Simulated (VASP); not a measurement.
Calculation: PBEsol GGA, VASP's PBE PAW potentials (set 64) (plane waves; VASP).

VASP input:

POSCAR:
```
AgF
1.0
  0.0000000000   2.1816000000   2.1816000000
  2.1816000000   0.0000000000   2.1816000000
  2.1816000000   2.1816000000   0.0000000000
Ag F
1 1
Cart
  0.0000000000   0.0000000000   0.0000000000
  2.1816000000   2.1816000000   2.1816000000
```

### INCAR
```
! general
SYSTEM  = AgF
PREC    = Accurate
ENCUT   = 520
LREAL   = F
LASPH   = T

! electronic loop
EDIFF   = 1E-6
NELM    = 100
ALGO    = Normal
LMAXMIX = 4

! smearing
ISMEAR  = 0
SIGMA   = 0.05

! functional
GGA     = PS

! ions
IBRION  = 2
NSW     = 60
ISIF    = 3
EDIFFG  = -0.01

! output
LWAVE   = F
LCHARG  = F
```

### KPOINTS
```
Automatic
0
Gamma
 9 9 9
0 0 0
```

POTCAR, in this order: Ag F (PBE.64 set). Program: vasp_std.

Output of the run:

File OSZICAR:
```
...
       N       E                     dE             d eps       ncg     rms          rms(c)
DAV:   1    -0.218338715811E+02   -0.15567E+02   -0.23634E+02   910   0.162E+02    0.296E+01
DAV:   2    -0.706990976280E+01    0.14764E+02   -0.55741E+01   910   0.778E+01    0.484E+00
DAV:   3    -0.694516900811E+01    0.12474E+00   -0.55194E-01   920   0.823E+00    0.277E+00
DAV:   4    -0.687421958191E+01    0.70949E-01   -0.11031E-01   960   0.447E+00    0.609E-01
DAV:   5    -0.687074750246E+01    0.34721E-02   -0.80739E-03   955   0.155E+00    0.282E-01
DAV:   6    -0.687039291289E+01    0.35459E-03   -0.53525E-03   925   0.106E+00    0.111E-01
DAV:   7    -0.687028866748E+01    0.10425E-03   -0.49628E-04   915   0.288E-01    0.430E-02
DAV:   8    -0.687027525744E+01    0.13410E-04   -0.23654E-05   940   0.781E-02    0.221E-02
DAV:   9    -0.687027198256E+01    0.32749E-05   -0.27868E-05   975   0.564E-02    0.606E-03
DAV:  10    -0.687027158177E+01    0.40078E-06   -0.56829E-07   525   0.784E-03
   3 F= -.68702716E+01 E0= -.68695069E+01  d E =-.109525E+01
       N       E                     dE             d eps       ncg     rms          rms(c)
DAV:   1    -0.687796334641E+01   -0.76914E-02   -0.12061E-01   915   0.395E+00    0.635E-01
DAV:   2    -0.687056800640E+01    0.73953E-02   -0.24063E-02   910   0.159E+00    0.149E-01
DAV:   3    -0.687041041623E+01    0.15759E-03   -0.39562E-04   930   0.338E-01    0.118E-01
DAV:   4    -0.687038727217E+01    0.23144E-04   -0.46905E-05   950   0.766E-02    0.665E-02
DAV:   5    -0.687038284761E+01    0.44246E-05   -0.13856E-05   945   0.323E-02    0.687E-03
DAV:   6    -0.687038226163E+01    0.58597E-06   -0.25224E-06   820   0.211E-02
   4 F= -.68703823E+01 E0= -.68696033E+01  d E =-.109536E+01
       N       E                     dE             d eps       ncg     rms          rms(c)
DAV:   1    -0.687038277441E+01    0.73200E-07   -0.56766E-07   455   0.990E-03    0.509E-04
DAV:   2    -0.687038278662E+01   -0.12216E-07   -0.39337E-08   455   0.217E-03
   5 F= -.68703828E+01 E0= -.68696041E+01  d E =-.524988E-06
       N       E                     dE             d eps       ncg     rms          rms(c)
DAV:   1    -0.687038417330E+01   -0.13989E-05   -0.30765E-06   745   0.201E-02    0.312E-03
DAV:   2    -0.687038401505E+01    0.15825E-06   -0.55790E-07   455   0.765E-03
   6 F= -.68703840E+01 E0= -.68696056E+01  d E =-.175342E-05
       N       E                     dE             d eps       ncg     rms          rms(c)
DAV:   1    -0.687038401978E+01    0.15352E-06   -0.25109E-08   455   0.241E-03    0.664E-04
DAV:   2    -0.687038400262E+01    0.17159E-07   -0.27224E-09   455   0.558E-04
   7 F= -.68703840E+01 E0= -.68696054E+01  d E =0.124346E-07
       N       E                     dE             d eps       ncg     rms          rms(c)
DAV:   1    -0.687038397956E+01    0.40221E-07   -0.54521E-10   455   0.247E-04    0.215E-05
DAV:   2    -0.687038397797E+01    0.15878E-08   -0.49916E-11   455   0.976E-05
   8 F= -.68703840E+01 E0= -.68696053E+01  d E =0.370842E-07
       N       E                     dE             d eps       ncg     rms          rms(c)
DAV:   1    -0.687038399193E+01   -0.12372E-07   -0.54999E-10   455   0.271E-04    0.393E-05
DAV:   2    -0.687038399195E+01   -0.22737E-10   -0.88144E-11   455   0.939E-05
   9 F= -.68703840E+01 E0= -.68696054E+01  d E =0.231018E-07
       N       E                     dE             d eps       ncg     rms          rms(c)
DAV:   1    -0.687038402135E+01   -0.29425E-07   -0.18250E-09   455   0.490E-04    0.766E-05
DAV:   2    -0.687038402187E+01   -0.51637E-09   -0.34013E-10   455   0.186E-04
  10 F= -.68703840E+01 E0= -.68696054E+01  d E =-.681689E-08
       N       E                     dE             d eps       ncg     rms          rms(c)
DAV:   1    -0.687038408148E+01   -0.60130E-07   -0.72858E-09   455   0.980E-04    0.153E-04
DAV:   2    -0.687038408184E+01   -0.35607E-09   -0.13634E-09   455   0.372E-04
  11 F= -.68703841E+01 E0= -.68696055E+01  d E =-.667862E-07
       N       E                     dE             d eps       ncg     rms          rms(c)
DAV:   1    -0.687038420221E+01   -0.12072E-06   -0.29122E-08   455   0.196E-03    0.306E-04
DAV:   2    -0.687038420185E+01    0.35425E-09   -0.54523E-09   455   0.743E-04
  12 F= -.68703842E+01 E0= -.68696056E+01  d E =-.186800E-06
       N       E                     dE             d eps       ncg     rms          rms(c)
DAV:   1    -0.687038444471E+01   -0.24250E-06   -0.11648E-07   455   0.392E-03    0.613E-04
DAV:   2    -0.687038444097E+01    0.37444E-08   -0.21802E-08   455   0.149E-03
  13 F= -.68703844E+01 E0= -.68696059E+01  d E =-.425913E-06
       N       E                     dE             d eps       ncg     rms          rms(c)
DAV:   1    -0.687038493983E+01   -0.49513E-06   -0.46589E-07   455   0.784E-03    0.123E-03
DAV:   2    -0.687038491681E+01    0.23025E-07   -0.87196E-08   455   0.297E-03
  14 F= -.68703849E+01 E0= -.68696064E+01  d E =-.901758E-06
       N       E                     dE             d eps       ncg     rms          rms(c)
DAV:   1    -0.687038596732E+01   -0.10275E-05   -0.18635E-06   455   0.157E-02    0.245E-03
DAV:   2    -0.687038586251E+01    0.10481E-06   -0.34867E-07   455   0.595E-03
  15 F= -.68703859E+01 E0= -.68696075E+01  d E =-.184746E-05
       N       E                     dE             d eps       ncg     rms          rms(c)
DAV:   1    -0.687038818450E+01   -0.22172E-05   -0.75971E-06   910   0.313E-02    0.503E-03
DAV:   2    -0.687038773081E+01    0.45369E-06   -0.14317E-06   455   0.123E-02
  16 F= -.68703877E+01 E0= -.68696097E+01  d E =-.371576E-05
       N       E                     dE             d eps       ncg     rms          rms(c)
DAV:   1    -0.687039326416E+01   -0.50797E-05   -0.31203E-05   910   0.632E-02    0.101E-02
DAV:   2    -0.687039136567E+01    0.18985E-05   -0.59207E-06   805   0.248E-02    0.295E-03
DAV:   3    -0.687039129558E+01    0.70087E-07   -0.18685E-07   455   0.768E-03
  17 F= -.68703913E+01 E0= -.68696134E+01  d E =-.728053E-05
       N       E                     dE             d eps       ncg     rms          rms(c)
DAV:   1    -0.687040570517E+01   -0.14339E-04   -0.13229E-04   910   0.131E-01    0.202E-02
DAV:   2    -0.687039814623E+01    0.75589E-05   -0.23668E-05   910   0.496E-02    0.531E-03
DAV:   3    -0.687039787371E+01    0.27252E-06   -0.76981E-07   455   0.156E-02
  18 F= -.68703979E+01 E0= -.68696206E+01  d E =-.138587E-04
       N       E                     dE             d eps       ncg     rms          rms(c)
DAV:   1    -0.687044049285E+01   -0.42347E-04   -0.52932E-04   910   0.262E-01    0.404E-02
DAV:   2    -0.687041009161E+01    0.30401E-04   -0.94354E-05   910   0.991E-02    0.105E-02
DAV:   3    -0.687040891289E+01    0.11787E-05   -0.33996E-06   915   0.316E-02    0.916E-03
DAV:   4    -0.687040852129E+01    0.39160E-06   -0.29422E-07   455   0.585E-03
  19 F= -.68704085E+01 E0= -.68696323E+01  d E =-.245062E-04
       N       E                     dE             d eps       ncg     rms          rms(c)
DAV:   1    -0.687054515133E+01   -0.13624E-03   -0.20967E-03   910   0.522E-01    0.801E-02
DAV:   2    -0.687042657994E+01    0.11857E-03   -0.36935E-04   910   0.196E-01    0.184E-02
DAV:   3    -0.687042208198E+01    0.44980E-05   -0.13715E-05   930   0.630E-02    0.166E-02
DAV:   4    -0.687042117073E+01    0.91125E-06   -0.10873E-06   470   0.113E-02
  20 F= -.68704212E+01 E0= -.68696473E+01  d E =-.371557E-04
```

**OUTCAR**
```
------------------------ aborting loop because EDIFF is reached ----------------------------------------
  FORCE on cell =-STRESS in cart. coord.  units (eV):
  Direction    XX          YY          ZZ          XY          YZ          ZX
  --------------------------------------------------------------------------------------
  Total        0.0089370      0.0089370      0.0089370      0.0000000      0.0000000      0.0000000
  in kB        0.5128144      0.5128144      0.5128144      0.0000000      0.0000000      0.0000000
  external PRESSURE =       0.5128144 kB  Pullay stress =       0.0000000 kB
  volume of cell :       27.92
      direct lattice vectors                 reciprocal lattice vectors
    -0.000000000  2.407896529  2.407896529    -0.207650119  0.207650119  0.207650119
     2.407896529  0.000000000  2.407896529     0.207650119 -0.207650119  0.207650119
     2.407896529  2.407896529  0.000000000     0.207650119  0.207650119 -0.207650119
 POSITION                                       TOTAL-FORCE (eV/Angst)
 -----------------------------------------------------------------------------------
      0.00000      0.00000      0.00000         0.000000      0.000000      0.000000
      2.40790      2.40790      2.40790        -0.000000     -0.000000     -0.000000
 -----------------------------------------------------------------------------------
    total drift:                               -0.000000     -0.000000      0.000000
  FREE ENERGIE OF THE ION-ELECTRON SYSTEM (eV)
  ---------------------------------------------------
  free  energy   TOTEN  =        -6.8704211707 eV

  energy  without entropy=       -6.8688733498  energy(sigma->0) =       -6.86964726

 reached required accuracy - stopping structural energy minimisation
```
(Selected blocks of OUTCAR.)

CONTCAR:
```
AgF
   1.00000000000000
    -0.0000000000000000    2.4078965287248271    2.4078965287248271
     2.4078965287248275    0.0000000000000000    2.4078965287248271
     2.4078965287248275    2.4078965287248271    0.0000000000000000
  Ag              F
     1     1
Direct
     0.0000000000000000    0.0000000000000000    0.0000000000000000
     0.5000000000000000    0.5000000000000000    0.5000000000000000
```

### OUTCAR
```
 val. band max:        3.9367569825   @ k =  -0.3333   0.2222   0.0000

 cond. band min:       4.0364461621   @ k =   0.1111   0.1111   0.0000


 Fermi energy:         3.9711871000

 k-point     1 :       0.0000    0.0000    0.0000
  band No.  band energies     occupation
      1     -18.6323      2.00000
      2       0.2070      2.00000
      3       0.2070      2.00000
      4       0.2070      2.00000
      5       1.8420      2.00000
      6       1.8420      2.00000
      7       1.8420      2.00000
      8       2.2525      2.00000
      9       2.2525      2.00000
     10       3.1329      2.00000
     11      19.0396      0.00000
     12      22.3782      0.00000
     13      22.3782      0.00000

 k-point     2 :       0.1111    0.0000    0.0000
  band No.  band energies     occupation
      1     -18.6105      2.00000
      2      -0.2529      2.00000
      3      -0.0351      2.00000
      4      -0.0351      2.00000
      5       1.9255      2.00000
      6       1.9255      2.00000
      7       1.9376      2.00000
      8       2.5262      2.00000
      9       2.5262      2.00000
     10       3.7139      2.00000
     11      18.1511      0.00000
     12      20.8662      0.00000
     13      21.1374      0.00000

 k-point     3 :       0.2222    0.0000    0.0000
  band No.  band energies     occupation
      1     -18.5484      2.00000
      2      -1.0467      2.00000
      3      -0.4839      2.00000
      4      -0.4839      2.00000
      5       2.1207      2.00000
      6       2.1207      2.00000
      7       2.1411      2.00000
      8       3.0835      2.00000
      9       3.0835      2.00000
     10       4.9758      0.00000
     11      15.5716      0.00000
     12      19.4513      0.00000
     13      19.4513      0.00000

 k-point     4 :       0.3333    0.0000    0.0000
  band No.  band energies     occupation
      1     -18.4745      2.00000
      2      -1.7069      2.00000
      3      -0.8642      2.00000
...
```

Energy and stress use the plane-wave basis of the starting cell.

The structure was generated: AgF was put into the rock salt type (Fm-3m), which need not be its known phase. This run relaxes it. Symmetry was kept, so distortions that lower it aren't found.
